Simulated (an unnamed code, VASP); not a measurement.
# Cross-check of MgO between VASP and the unnamed code

Wanted: the spread between two codes on one cell, functional and k mesh. The cell is generated by rule, not measured, and may not be a known phase. The structure shown is the end of the unnamed-code relaxation below.

Program: the unnamed code. Level of theory: plane waves, with VASP 6.6.1 beside it; r2SCAN. Results are calculated unless marked as measured.

## Step 1: Starting point

The structure is tetragonal, space group I4/mmm (No. 139). The conventional cell has a = 2.942 Å, b = 2.942 Å, c = 4.232 Å, α = 90.00°, β = 90.00°, γ = 90.00°. Nearest to O lie 6 Mg at 2.08 to 2.12 Å. Mg has 6 O at 2.08 to 2.12 Å nearest. Farther neighbours and most contacts between anions are not listed.

As a file:

```cif
data_structure
_symmetry_space_group_name_H-M 'I4/mmm'
_symmetry_Int_Tables_number 139
_cell_length_a 2.9420
_cell_length_b 2.9420
_cell_length_c 4.2323
_cell_angle_alpha 90.000
_cell_angle_beta 90.000
_cell_angle_gamma 90.000
_cell_volume 36.63
loop_
_atom_site_label
_atom_site_type_symbol
_atom_site_symmetry_multiplicity
_atom_site_Wyckoff_symbol
_atom_site_fract_x
_atom_site_fract_y
_atom_site_fract_z
_atom_site_occupancy
O1 O 2 a 0.00000 0.00000 0.00000 1
Mg1 Mg 2 b 0.50000 0.50000 0.00000 1
```

## Step 2: unnamed code: relaxation, r2SCAN

The unnamed code runs on its default PAW (the set named soft_2) files.

This run makes the geometry at which the two programs are then compared.

Input file input.yaml:

```yaml
crystal:
  lattice:
    - [2.942, 0.0, 0.0]
    - [0.0, 2.942, 0.0]
    - [0.0, 0.0, 4.3125685896]
  atoms:
    - { symbol: O, position: [0.0, 0.0, 0.0] }
    - { symbol: Mg, position: [0.5, 0.5, 0.0] }
    - { symbol: O, position: [0.5, 0.5, 0.5] }
    - { symbol: Mg, position: [0.0, 0.0, 0.5] }
kpoints:
  mp_grid: { grid: [8, 8, 6] }
scf:
  occupations: { method: fixed }
  max_iter: 120
hamiltonian:
  xc: r2scan
output: {}
relax:
  f_tol: 0.01
  max_steps: 40
  cell: { fix: [a, b, angles] }
```

Launch:

```sh
dft run input.yaml --threads 4 --pin off --max-ram 10240MiB --backend cpu --events-out ev --progress --plain --runs-dir out
```

Numbers of over 12 decimals in the logs are rounded to 6 here.

Output:

```text
Engine: dft, aarch64-unknown-linux-gnu
Pseudopotentials: kind: paw
Pseudopotential: O, paw, valence charge 6, recommended cutoff 500 eV (meta_gga), O.paw
Pseudopotential: Mg, paw, valence charge 10, recommended cutoff 500 eV (meta_gga), Mg.paw
Functional definition: r2SCAN
  parameter k0 = 0.174
  parameter k1 = 0.065
  parameter a1 = 4.9479
  exchange = r2scan_x(k0 = k0, k1 = k1, a1 = a1)
  correlation = r2scan_c
Crystal: 4 atoms, lattice volume = 37.327 Å³
Basis set: ecut = 500 eV, 951 PW (Γ), exchange–correlation on 96×96×128 points (64 copies of the dense FFT grid, shifted against one another)
Bands: 20, of which v1, the nominal top of the filled ones, is band 16 counted from 1 (15 counted from 0)
Symmetry: 32 space group operations
Space group: I4/mmm (ITA 139), of the structure as read, at distance tolerance 3.3e-5 Å
k-points: 60 of 384
Non-local potential: O, projectors of the file, l = 0: 2, l = 1: 2, l = 2: 1
Non-local potential: Mg, projectors of the file, l = 0: 3, l = 1: 2, l = 2: 1
PAW form: soft (Blöchl's): semilocal exchange-correlation on the pseudo side does not see the compensation charge
PAW frozen core: O, regenerated for the run's functional (the file was generated under x = pbe(κ = 0.804, μ = 0.219515), c = pbe(β = 0.066725))
PAW frozen core: Mg, regenerated for the run's functional (the file was generated under x = pbe(κ = 0.804, μ = 0.219515), c = pbe(β = 0.066725))
PAW one-centre angular grid: O, 302 points (default); XC on 160 Gauss nodes
PAW one-centre angular grid: Mg, 302 points (default); XC on 224 Gauss nodes
Initial density: superposition of atomic densities (neutral atoms: chi_scale 0, normalization atom), corrected by the library's trained network
Initial wavefunctions: pseudopotential atomic-orbital guess
Functional: x = r2scan, c = r2scan; τ floored in thin density (d = 2e-4 eV/Å³)
SCF iter   1: F=—  HF=-4996.482604 eV  |F-HF|=—  |Δ(HF+E_count)|=         —  Δρ=9.79e-3  dr2=2.07e-2  dr2_τ=1.42e-1  ethr=1.77e-3  ⟨swp⟩=4.8  Hψ=5149  notcnv=0  defer=98
preconditioner: auto → none  [insulator: Δε(μ)=5.505 eV  Ē_g=17.259 eV  n_scr=14 (ndim 8)  ℏωp=24.3 eV  f_vac=0.000  ε∞_Penn≈3.0]
SCF iter   2: F=—  HF=-4996.649291 eV  |F-HF|=—  |Δ(HF+E_count)|=   1.67e-1  Δρ=4.72e-3  dr2=3.27e-3  dr2_τ=4.69e-4  ethr=6.47e-5  ⟨swp⟩=3.0  Hψ=2891  notcnv=0  defer=118
SCF iter   3: F=—  HF=-4996.649392 eV  |F-HF|=—  |Δ(HF+E_count)|=   1.01e-4  Δρ=9.32e-4  dr2=1.68e-4  dr2_τ=2.91e-5  ethr=1.02e-5  ⟨swp⟩=3.0  Hψ=1905  notcnv=0  defer=118
SCF iter   4: F=—  HF=-4996.649383 eV  |F-HF|=—  |Δ(HF+E_count)|=   9.11e-6  Δρ=2.33e-4  dr2=1.30e-5  dr2_τ=1.98e-6  ethr=5.24e-7  ⟨swp⟩=2.1  Hψ=1542  notcnv=0  defer=71
SCF iter   5: F=—  HF=-4996.649378 eV  |F-HF|=—  |Δ(HF+E_count)|=   5.31e-6  Δρ=2.94e-5  dr2=1.88e-7  dr2_τ=3.69e-8  ethr=4.07e-8  ⟨swp⟩=2.0  Hψ=1656  notcnv=0
SCF iter   6: F=-4996.649378 eV  HF=-4996.649378 eV  |F-HF|=2.31e-9  |Δ(HF+E_count)|=   1.78e-7  Δρ=8.45e-6  dr2=5.40e-9  dr2_τ=1.88e-9  ethr=3.13e-10  ⟨swp⟩=4.0  Hψ=3661  notcnv=0
SCF 1 converged in 6 iterations: F = -4996.649378 eV  dr2 = 5.40e-9
  greatest PAW one-centre occupation: 1.000 electrons in one spin orbital (limit 2), on the Mg atom at site 3 (counted from 0), in its partial waves of l = 0
relax step   1: F+E_penalty+E_count = -4996.64937778 eV  Δ(F+E_penalty+E_count) = +0.000e0 eV  max|allowed force component| = 9.935e-29 eV/Å  Δτ_max = 0.0000 Å  P = -0.307 GPa  Ω = 37.327 Å³  fix = [a, b, alpha, beta, gamma]  reactions: a +2.069, b +2.069 GPa  (6 SCF iters, dr2 threshold 1.00e-7 eV, accepted)
[...]
relax step   2: F+E_penalty+E_count = -4996.65500673 eV  Δ(F+E_penalty+E_count) = -5.629e-3 eV  max|allowed force component| = 1.265e-28 eV/Å  Δτ_max = 0.0000 Å  P = +0.475 GPa  Ω = 37.125 Å³  energy of the carried Pulay correction = +9.508e-5 eV  fix = [a, b, alpha, beta, gamma]  reactions: a +2.575, b +2.575 GPa  (4 SCF iters, dr2 threshold 4.00e-7 eV, accepted)
[...]
relax step   3: F+E_penalty+E_count = -4996.66113905 eV  Δ(F+E_penalty+E_count) = -6.132e-3 eV  max|allowed force component| = 6.705e-30 eV/Å  Δτ_max = 0.0000 Å  P = +2.873 GPa  Ω = 36.563 Å³  energy of the carried Pulay correction = +3.637e-4 eV  fix = [a, b, alpha, beta, gamma]  reactions: a +4.045, b +4.045 GPa  (5 SCF iters, dr2 threshold 4.00e-7 eV, accepted)
[...]
relax step   4: F+E_penalty+E_count = -4996.66120914 eV  Δ(F+E_penalty+E_count) = -7.009e-5 eV  max|allowed force component| = 8.135e-30 eV/Å  Δτ_max = 0.0000 Å  P = +2.558 GPa  Ω = 36.632 Å³  energy of the carried Pulay correction = +3.302e-4 eV  fix = [a, b, alpha, beta, gamma]  reactions: a +3.859, b +3.859 GPa  (3 SCF iters, dr2 threshold 4.00e-7 eV, accepted)
[...]
relax step   5: F+E_penalty+E_count = -4996.66085838 eV  Δ(F+E_penalty+E_count) = +3.508e-4 eV  max|allowed force component| = 5.565e-30 eV/Å  Δτ_max = 0.0000 Å  P = +2.566 GPa  Ω = 36.632 Å³  fix = [a, b, alpha, beta, gamma]  reactions: a +3.865, b +3.865 GPa  stress off target by 3.06e-2 GPa on what of the cell is left free  SCF on the basis re-selected at this cell (its energy is not comparable with the rows above)  (5 SCF iters)
basis re-selected at this cell: Δ(F+E_penalty+E_count) = +3.508e-4 eV, ΔP = +0.009 GPa vs the last step (what re-selecting the basis moved, of the pressure what is left beyond the Pulay correction that the steps carried, after the strain that the cell walked since its last selection, with what the two solves' SCF thresholds leave and, on support functions, any second-order correction that the steps lacked; it is no m [...]
SCF converged after 5 iterations
Free energy (F): -4996.660858 eV
Harris-Foulkes:  -4996.660858 eV  (|F-HF|=9.09e-13)
Internal energy: -4996.660858 eV  (E = F + TS)
E sigma→0 (E₀):  -4996.660858 eV
Fermi energy:    7.985203 eV
--- Per-component energies (eV) ---
  E_band       = -616.457039
  E_kinetic    = 514.381714
  E_local      = -3185.536684  (includes V_loc(G=0)·N_el)
  E_nonlocal   = 285.136818
  E_hartree    = 1103.810231
  E_xc         = -206.874880
  E_vxc        = -298.509743  (∫ρ·V_xc dr)
  E_paw        = -911.908517  (= ΣΔE_a)
  E_vpaw       = -158.809854  (= ΣTr[D̂ρ^β])
  E_aug_tail   = 0.001999  (compensation charges beyond the density's cutoff)
  E_vtau       = 19.258256  (kinetic-family band-sum trace: ∫τ·v_τ [+ j·A + Jᵃ·Aᵃ] dr)
  E_ewald      = -2595.555242
  E_core_change = -0.116298  (= ΣΔE_core)
  E_smearing   = -0.000000  (= −TS)
  E_closure    = 0.000000  (closes the sum)
  Σ components = -4996.660858   (vs F -4996.660858, Δ=0.00e0)
--- Forces (eV/Å), atoms counted from 1 ---
  atom   1  O      0.00000000    -0.00000000     0.00000000
  atom   2  Mg    -0.00000000    -0.00000000     0.00000000
  atom   3  O      0.00000000     0.00000000     0.00000000
  atom   4  Mg    -0.00000000     0.00000000     0.00000000
  max |Σ_I F_I| component: 3.48e-30 eV/Å
--- Stress (GPa, compression-positive) ---
        3.864854       0.000000       0.000000
        0.000000       3.864854       0.000000
        0.000000       0.000000      -0.030621
  P = ⅓ Tr σ = 2.5664 GPa (25.664 kbar)
--- Relaxed structure (4 steps of the walk, 4 accepted, 1 SCFs on fresh bases) ---
  F+E_penalty+E_count = -4996.66085838 eV   max|allowed force component| = 5.565e-30 eV/Å   (the final SCF, on the basis selected at the relaxed cell)
  cell:  # Å, volume = 36.6324 Å³
    - [2.942, 0, 0.0]
    - [0, 2.942, 0.0]
    - [0.0, 0.0, 4.232338]
  atoms:
    - { symbol: O, position: [0, 0, 0] }
    - { symbol: Mg, position: [0.5, 0.5, 0] }
    - { symbol: O, position: [0.5, 0.5, 0.500000] }
    - { symbol: Mg, position: [0, 0, 0.500000] }
```

It took 5 s on 4 threads of Arm Neoverse V2, shared host; peak memory 0.42 GiB.

## Step 3: VASP: single point, r2SCAN

The same cell, functional and mesh now go to VASP, with its own data sets.

Lines of VASP's logs that name or quote its potential files are left out.

Input file INCAR:

```
SYSTEM = MgO
PREC = Accurate
ENCUT = 660
EDIFF = 1E-06
NELM = 120
ISMEAR = 0
SIGMA = 0.01
LREAL = .FALSE.
ALGO = Normal
METAGGA = R2SCAN
LASPH = .TRUE.
NBANDS = 14
LORBIT = 11
LWAVE = .FALSE.
LCHARG = .FALSE.
ISIF = 2
GGA_COMPAT = .FALSE.
EFERMI = MIDGAP
LMIXTAU = .TRUE.
KPAR = 2
```

Input file POSCAR:

```
MgO
1.0
    2.9420000000      0.0000000000      0.0000000000
    0.0000000000      2.9420000000      0.0000000000
    0.0000000000      0.0000000000      4.2323383166
O Mg
2 2
Direct
    0.0000000000      0.0000000000      0.0000000000
    0.5000000000      0.5000000000      0.5000000000
    0.5000000000      0.5000000000      0.0000000000
    0.0000000000      0.0000000000      0.5000000000
```

Input file KPOINTS:

```
Automatic mesh
0
Gamma
8 8 6
0 0 0
```

Potentials, in the order of the species: O and Mg (PBE family, release 64).

Launch:

```sh
mpirun -np 2 vasp_std
```

Output:

```text
[banner, memory and clock lines left out]
running    2 mpi-ranks, on    1 nodes
 distrk:  each k-point on    1 cores,    2 groups
 distr:  one band on    1 cores,    1 groups

 POSCAR found type information on POSCAR O Mg
 POSCAR found :  2 types and       4 ions
|                                                                             |
|               ----> ADVICE to this user running VASP <----                  |
|                                                                             |
|     You enforced a specific xc type in the INCAR file but a different       |
|     [... a line on the potential file left out ...]
|     I HOPE YOU KNOW WHAT YOU ARE DOING!                                     |
|                                                                             |

 LDA part: xc-table for (None), standard interpolation
 POSCAR, INCAR and KPOINTS ok, starting setup
 FFT: planning ... GRIDC
 FFT: planning ... GRID_SOFT
 FFT: planning ... GRID
 WAVECAR not read
 entering main loop
       N       E                     dE             d eps       ncg     rms          rms(c)
DAV:   1     0.541293469919E+02    0.54129E+02   -0.89853E+03  1680   0.130E+03
DAV:   2    -0.359383028159E+02   -0.90068E+02   -0.83344E+02  2164   0.234E+02
DAV:   3    -0.396621427643E+02   -0.37238E+01   -0.37064E+01  2106   0.471E+01
DAV:   4    -0.396762169401E+02   -0.14074E-01   -0.14073E-01  1866   0.338E+00
DAV:   5    -0.396762746046E+02   -0.57664E-04   -0.57664E-04  2064   0.222E-01    0.966E+00
DAV:   6    -0.325975776219E+02    0.70787E+01   -0.62033E+00  1686   0.196E+01    0.263E+00
DAV:   7    -0.318914074298E+02    0.70617E+00   -0.58134E-01  1722   0.798E+00    0.201E+00
DAV:   8    -0.341860392878E+02   -0.22946E+01   -0.49646E-01  1680   0.807E+00    0.137E+00
DAV:   9    -0.320928493985E+02    0.20932E+01   -0.30949E-01  1680   0.660E+00    0.214E-01
DAV:  10    -0.321686376662E+02   -0.75788E-01   -0.18926E-02  1776   0.172E+00    0.212E-01
DAV:  11    -0.322050630538E+02   -0.36425E-01   -0.20629E-03  1746   0.607E-01    0.298E-01
DAV:  12    -0.323107637463E+02   -0.10570E+00   -0.43359E-02  1680   0.174E+00    0.270E-01
DAV:  13    -0.323290563530E+02   -0.18293E-01   -0.38975E-03  1704   0.727E-01    0.199E-01
DAV:  14    -0.323290970867E+02   -0.40734E-04   -0.13805E-04  1860   0.151E-01    0.208E-01
DAV:  15    -0.323284791480E+02    0.61794E-03   -0.23105E-03  1686   0.485E-01    0.372E-02
DAV:  16    -0.323289472509E+02   -0.46810E-03   -0.28338E-04  1680   0.226E-01    0.316E-02
DAV:  17    -0.323289454273E+02    0.18236E-05   -0.15669E-06  1592   0.141E-02    0.295E-02
DAV:  18    -0.323289488556E+02   -0.34283E-05   -0.86108E-06  1740   0.307E-02    0.152E-02
DAV:  19    -0.323289469412E+02    0.19144E-05   -0.11251E-05  1716   0.326E-02    0.791E-04
DAV:  20    -0.323289470504E+02   -0.10925E-06   -0.85395E-07  1236   0.116E-02
   1 F= -.32328947E+02 E0= -.32328947E+02  d E =0.000000E+00
```

From OUTCAR (step 3):

```text
ion  position               nearest neighbor table
   1  0.000  0.000  0.000-   3 2.08   3 2.08   3 2.08   3 2.08   4 2.12   4 2.12
   2  0.500  0.500  0.500-   4 2.08   4 2.08   4 2.08   4 2.08   3 2.12   3 2.12
   3  0.500  0.500  0.000-   1 2.08   1 2.08   1 2.08   1 2.08   2 2.12   2 2.12   4 2.97   4 2.97
                             4 2.97   4 2.97   4 2.97   4 2.97   4 2.97   4 2.97
   4  0.000  0.000  0.500-   2 2.08   2 2.08   2 2.08   2 2.08   1 2.12   1 2.12   3 2.97   3 2.97
                             3 2.97   3 2.97   3 2.97   3 2.97   3 2.97   3 2.97

  LATTYP: Found a simple tetragonal cell.
 ALAT       =     2.9420000000
 C/A-ratio  =     1.4385922218

 Subroutine GETGRP returns: Found 16 space group operations
 (whereof 16 operations were pure point group operations)

The static configuration has the point symmetry D_4h.

 Found     60 irreducible k-points:

   k-points           NKPTS =     60   k-points in BZ     NKDIM =     60   number of bands    NBANDS=     14

   dimension x,y,z NGX =    28 NGY =   28 NGZ =   36
   dimension x,y,z NGXF=    56 NGYF=   56 NGZF=   72

   ENCUT  =  660.0 eV  48.51 Ry    6.96 a.u.   6.16  6.16  8.87*2*pi/ulx,y,z

   NELECT =      16.0000    total number of electrons

 k-points in reciprocal lattice and weights: Automatic mesh
   0.00000000  0.00000000  0.00000000       0.003
   0.12500000  0.00000000  0.00000000       0.010
   0.25000000  0.00000000  0.00000000       0.010
   0.37500000  0.00000000  0.00000000       0.010
   0.50000000  0.00000000  0.00000000       0.005
   0.12500000  0.12500000  0.00000000       0.010
   0.25000000  0.12500000  0.00000000       0.021
   0.37500000  0.12500000  0.00000000       0.021
   0.50000000  0.12500000  0.00000000       0.010
[...]
0.50000000  0.37500000  0.50000000       0.010
   0.50000000  0.50000000  0.50000000       0.003

 average (electrostatic) potential at core
       1 -73.1466       2 -73.1466       3 -38.0720       4 -38.0720

 E-fermi :   5.8346

 k-point     1 :       0.0000    0.0000    0.0000
  band No.  band energies     occupation
    ...
      4       1.5675      2.00000
      5       1.5675      2.00000
      6       2.9060      2.00000
      7       2.9060      2.00000
      8       2.9411      2.00000
      9       8.7281      0.00000
     10      13.1085      0.00000
     11      14.2335      0.00000
     12      17.2794      0.00000
     13      19.7549      0.00000
    ...

 k-point     2 :       0.1250    0.0000    0.0000
  band No.  band energies     occupation
    ...
      4       1.1015      2.00000
      5       1.6182      2.00000
      6       2.2735      2.00000
      7       2.8090      2.00000
      8       2.8574      2.00000
      9       9.3688      0.00000
     10      13.5334      0.00000
     11      14.7716      0.00000
     12      17.0988      0.00000
     13      18.5806      0.00000
    ...

 k-point     3 :       0.2500    0.0000    0.0000
  band No.  band energies     occupation
    ...
      4       0.1574      2.00000
      5       1.0213      2.00000
      6       1.7642      2.00000
      7       2.3994      2.00000
      8       2.7171      2.00000
      9      10.7220      0.00000
     10      14.1854      0.00000
     11      16.1291      0.00000
     12      16.6359      0.00000
     13      16.9054      0.00000
    ...

  Total        0.5541263      0.5541263     -0.3266232      0.0000000     -0.0000000      0.0000000
  in kB       24.2355937     24.2355937    -14.2853832      0.0000000     -0.0000000      0.0000000
  external PRESSURE =      11.3952680 kB  Pullay stress =       0.0000000 kB

  energy-cutoff  :      660.00
  volume of cell :       36.63
      direct lattice vectors                 reciprocal lattice vectors
     2.942000000  0.000000000  0.000000000     0.339904827  0.000000000  0.000000000
     0.000000000  2.942000000  0.000000000     0.000000000  0.339904827  0.000000000
     0.000000000  0.000000000  4.232338317     0.000000000  0.000000000  0.236276008

 POSITION                                       TOTAL-FORCE (eV/Angst)
 -----------------------------------------------------------------------------------
      0.00000      0.00000      0.00000         0.000000      0.000000     -0.000000
      1.47100      1.47100      2.11617        -0.000000     -0.000000      0.000000
      1.47100      1.47100      0.00000         0.000000      0.000000     -0.000000
      0.00000      0.00000      2.11617         0.000000      0.000000     -0.000000
 -----------------------------------------------------------------------------------
    total drift:                                0.000000      0.000000      0.000000

  FREE ENERGIE OF THE ION-ELECTRON SYSTEM (eV)
  ---------------------------------------------------
  free  energy   TOTEN  =       -32.3289470504 eV

  energy  without entropy=      -32.3289470504  energy(sigma->0) =      -32.32894705

 total charge
# of ion       s       p       d       tot
------------------------------------------
    1        1.542   3.603   0.000   5.144
    2        1.542   3.603   0.000   5.144
    3        0.143   0.181   0.077   0.401
    4        0.143   0.181   0.077   0.401
--------------------------------------------------
tot          3.368   7.567   0.155  11.090

[... 3 further parts left out ...]
```

The run ends at a pressure of 1.14 GPa.

## Step 4: Differences

Known differences besides the potentials themselves: VASP keeps PBE cores, the unnamed code makes them for the functional; fixed occupations in the unnamed code, narrow Gaussian smearing in VASP; the data sets hold 32 valence electrons in the unnamed code (on its default PAW (the set named soft_2) files) and 16 in VASP; the cutoff is 500 eV in the unnamed code and 660 eV in VASP; the unnamed code's pressure holds a Pulay correction, VASP's none. Total energies have different zeros and are not compared.

The two programs side by side:

| quantity | unnamed code | VASP | difference |
| --- | --- | --- | --- |
| pressure (GPa) | 2.57 | 1.14 | +1.43 |
| gap on the k mesh (eV) | 5.806 | 5.787 | +0.019 |

A gap on the mesh is an upper bound, since the band edges may lie between its points.

## Step 5: Outcome

```yaml
difference_in_pressure_single_point_r2scan: 1.4 GPa
```

In words: The difference in pressure is 1.4 GPa (single point, r2SCAN), beyond the 1 GPa picked in this series as the mark of a large difference. The data sets hold unlike numbers of valence electrons (32 in the unnamed code and 16 in VASP), so part of the differences may come from the potentials. What causes the difference of the single point, r2SCAN pair stays open here. Such differences can come from data sets, numerical settings and the points named under the comparisons, not from the functional's error against experiment.

[Lines on the potential files, build, host, timing and source positions are cut from VASP's logs without a mark.]

[Logs are printed without paths, hosts, clocks, repeated set-up lines and the standing remarks that a program may print on its own settings, such as how far it seeks lower states.]

[Hosts, paths, dates, database ids (printed as entryN), source tags and the programs' standing remarks are cut or masked in the printed files.]

[VASP runs that did not converge can be left out without a line of their own.]
